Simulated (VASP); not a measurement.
Output of a VASP run:

File OUTCAR:
```
 ion  position               nearest neighbor table
   1  0.000  0.000  0.500-   2 2.28   2 2.28   4 2.49   3 2.49   4 2.49   3 2.49   4 2.49   3 2.49
  LATTYP: Found a hexagonal cell.
 ALAT       =     3.8270460877
 C/A-ratio  =     1.1916489072
 Subroutine PRICEL returns:
 Original cell was already a primitive cell.
 Subroutine GETGRP returns: Found 24 space group operations
The static configuration has the point symmetry D_3d.
 The point group associated with its full space group is D_6h.
The dynamic configuration has the point symmetry D_3d.
The overall configuration has the point symmetry D_3d.
 Subroutine INISYM returns: Found 24 space group operations
 Subroutine IBZKPT returns following result:
 Found     48 irreducible k-points:

 Following reciprocal coordinates:
            Coordinates               Weight
  0.000000  0.000000  0.000000      1.000000
  0.111111  0.000000  0.000000      6.000000
  0.222222 -0.000000  0.000000      6.000000
  0.333333  0.000000  0.000000      6.000000
  0.444444 -0.000000  0.000000      6.000000
  0.111111  0.111111  0.000000      6.000000
  0.222222  0.111111  0.000000     12.000000
  0.333333  0.111111  0.000000     12.000000
  0.444444  0.111111  0.000000      6.000000
  0.222222  0.222222  0.000000      6.000000
  0.333333  0.222222  0.000000     12.000000
  0.333333  0.333333  0.000000      2.000000
  0.000000  0.000000  0.142857      2.000000
  0.111111  0.000000  0.142857     12.000000
  0.222222 -0.000000  0.142857     12.000000
  0.333333  0.000000  0.142857     12.000000
  0.444444 -0.000000  0.142857     12.000000
  0.111111  0.111111  0.142857     12.000000
  0.222222  0.111111  0.142857     24.000000
  0.333333  0.111111  0.142857     24.000000
  0.444444  0.111111  0.142857     12.000000
  0.222222  0.222222  0.142857     12.000000
  0.333333  0.222222  0.142857     24.000000
  0.333333  0.333333  0.142857      4.000000
  0.000000  0.000000  0.285714      2.000000
  0.111111  0.000000  0.285714     12.000000
  0.222222 -0.000000  0.285714     12.000000
  0.333333  0.000000  0.285714     12.000000
  0.444444 -0.000000  0.285714     12.000000
  0.111111  0.111111  0.285714     12.000000
  0.222222  0.111111  0.285714     24.000000
  0.333333  0.111111  0.285714     24.000000
  0.444444  0.111111  0.285714     12.000000
  0.222222  0.222222  0.285714     12.000000
  0.333333  0.222222  0.285714     24.000000
  0.333333  0.333333  0.285714      4.000000
  0.000000  0.000000  0.428571      2.000000
  0.111111  0.000000  0.428571     12.000000
  0.222222 -0.000000  0.428571     12.000000
  0.333333  0.000000  0.428571     12.000000
   k-points           NKPTS =     48   k-points in BZ     NKDIM =     48   number of bands    NBANDS=     24
   number of dos      NEDOS =    301   number of ions     NIONS =      4
   total plane-waves  NPLWV =  28224
   dimension x,y,z NGX =    28 NGY =   28 NGZ =   36
   dimension x,y,z NGXF=    56 NGYF=   56 NGZF=   72
   ions per type =               2   2
   PREC   = accura    normal or accurate (medium, high low for compatibility)
   ISTART =      0    job   : 0-new  1-cont  2-samecut
   ICHARG =      2    charge: 1-file 2-atom 10-const
   ISPIN  =      2    spin polarized calculation?
   LNONCOLLINEAR =      F non collinear calculations
   LSORBIT =      F    spin-orbit coupling
   INIWAV =      1    electr: 0-lowe 1-rand  2-diag
   ENCUT  =  500.0 eV  36.75 Ry    6.06 a.u.   6.98  6.98  8.31*2*pi/ulx,y,z
   NELM   =    100;   NELMIN=  2; NELMDL= -5     # of ELM steps
   EDIFF  = 0.1E-05   stopping-criterion for ELM
   LREAL  =      F    real-space projection
   NLSPLINE    = F    spline interpolate recip. space projectors
   LMAXMIX     =    4 max onsite mixed and CHGCAR
   VOSKOWN=      0    Vosko Wilk Nusair interpolation
   EDIFFG = -.2E-01   stopping-criterion for IOM
   NSW    =     40    number of steps for IOM
...
```

**OSZICAR**
```
       N       E                     dE             d eps       ncg     rms          rms(c)
DAV:   1     0.343940405781E+03    0.34394E+03   -0.18828E+04  4968   0.159E+03
DAV:   2    -0.127129584203E+02   -0.35665E+03   -0.34682E+03  4800   0.443E+02
DAV:   3    -0.297300072091E+02   -0.17017E+02   -0.16685E+02  5656   0.110E+02
DAV:   4    -0.300504959988E+02   -0.32049E+00   -0.32027E+00  5032   0.157E+01
DAV:   5    -0.300589796335E+02   -0.84836E-02   -0.84834E-02  5680   0.264E+00    0.222E+01
DAV:   6    -0.306533491668E+02   -0.59437E+00   -0.23395E+01  5016   0.519E+01    0.125E+01
DAV:   7    -0.290292105505E+02    0.16241E+01   -0.12617E+01  4992   0.370E+01    0.791E+00
DAV:   8    -0.288150562005E+02    0.21415E+00   -0.99132E-01  4848   0.940E+00    0.204E+00
DAV:   9    -0.288130726044E+02    0.19836E-02   -0.47977E-02  5392   0.192E+00    0.764E-01
DAV:  10    -0.288127337346E+02    0.33887E-03   -0.24877E-03  5376   0.443E-01    0.379E-01
DAV:  11    -0.288122878796E+02    0.44586E-03   -0.99364E-04  5088   0.266E-01    0.107E-01
DAV:  12    -0.288123159171E+02   -0.28037E-04   -0.12860E-04  5104   0.116E-01    0.411E-02
DAV:  13    -0.288123205677E+02   -0.46507E-05   -0.84157E-06  5088   0.266E-02    0.136E-02
DAV:  14    -0.288123212773E+02   -0.70955E-06   -0.68146E-07  2576   0.685E-03
   1 F= -.17981019E+02 E0= -.17981089E+02  d E =-.179810E+02  mag=     0.0007
```

File OUTCAR:
```
------------------------ aborting loop because EDIFF is reached ----------------------------------------
  FORCE on cell =-STRESS in cart. coord.  units (eV):
  Direction    XX          YY          ZZ          XY          YZ          ZX
  --------------------------------------------------------------------------------------
  Total       10.8333289     10.8333305     10.8323958     -0.0000000      0.0000000      0.0000000
  in kB      300.0561277    300.0561723    300.0302812     -0.0000000      0.0000000      0.0000000
  external PRESSURE =       0.0475271 kB  Pullay stress =     300.0000000 kB
  volume of cell :       57.85
      direct lattice vectors                 reciprocal lattice vectors
     1.913522937 -3.314319195  0.000000000     0.261298148 -0.150860545  0.000000000
     1.913522937  3.314319195  0.000000000     0.261298148  0.150860545  0.000000000
     0.000000000  0.000000000  4.560495288     0.000000000  0.000000000  0.219274429
 POSITION                                       TOTAL-FORCE (eV/Angst)
 -----------------------------------------------------------------------------------
      0.00000      0.00000      2.28025        -0.000000     -0.000000      0.000000
      0.00000      0.00000      0.00000         0.000000      0.000000      0.000000
      1.91352      1.10478      1.14012         0.000000      0.000000      0.000000
      1.91352     -1.10478      3.42037        -0.000000     -0.000000      0.000000
 -----------------------------------------------------------------------------------
    total drift:                                0.000000      0.000000      0.000000
  FREE ENERGIE OF THE ION-ELECTRON SYSTEM (eV)
  ---------------------------------------------------
  free  energy   TOTEN  =       -28.8123212773 eV

  energy  without entropy=      -28.8125309889  energy(sigma->0) =      -28.81239118
  enthalpy is  TOTEN    =       -17.9810188093 eV   P V=       10.8313024679

 total charge

# of ion       s       p       d       tot
------------------------------------------
    1        0.392   6.422   5.482  12.297
    2        0.392   6.422   5.482  12.297
    3        1.121   1.432   0.133   2.687
    4        1.121   1.432   0.133   2.687
--------------------------------------------------
tot          3.028  15.709  11.230  29.967

 magnetization (x)

# of ion       s       p       d       tot
------------------------------------------
    1        0.000   0.000   0.001   0.001
    2        0.000   0.000   0.001   0.001
    3       -0.000  -0.000   0.000  -0.000
    4       -0.000  -0.000   0.000  -0.000
--------------------------------------------------
tot          0.000  -0.000   0.002   0.002

 reached required accuracy - stopping structural energy minimisation
```
(Selected blocks of OUTCAR.)

POSCAR:
```
MnSb
1
    1.9135229371    -3.3143191950    -0.0000000000
    1.9135229371     3.3143191950     0.0000000000
   -0.0000000000     0.0000000000     4.5604952882
Mn Sb
2 2
Direct
  0.0000000000   0.0000000000   0.5000000000
  0.0000000000   0.0000000000   0.0000000000
  0.3333330000   0.6666670000   0.2500000000
  0.6666670000   0.3333330000   0.7500000000
```

Q: Reconstruct the remaining input files.

A: This is not unique; one that fits is the input of the run itself, LDA (Ceperley-Alder, Perdew-Zunger), plane waves, VASP's LDA PAW potentials (set 64).

**INCAR**
```
SYSTEM = MnSb
PREC = Accurate; ENCUT = 500; LREAL = F
LASPH = T
EDIFF = 1E-6; NELM = 100; ALGO = Normal
LMAXMIX = 4
ISMEAR = 1; SIGMA = 0.1
MAGMOM = 2*2.1 2*-0.1
ISPIN = 2
IBRION = 2; NSW = 40; ISIF = 3
EDIFFG = -0.02; PSTRESS = 300
LWAVE = F; LCHARG = F; LORBIT = 10
```

### KPOINTS
```
kpoints
0
Gamma
 9 9 7
0 0 0
```

POTCAR, in this order: Mn_pv Sb (LDA.64 set). Program: vasp_std.

The compound is MnSb in the NiAs type structure. It was relaxed first under an external pressure of 30 GPa.
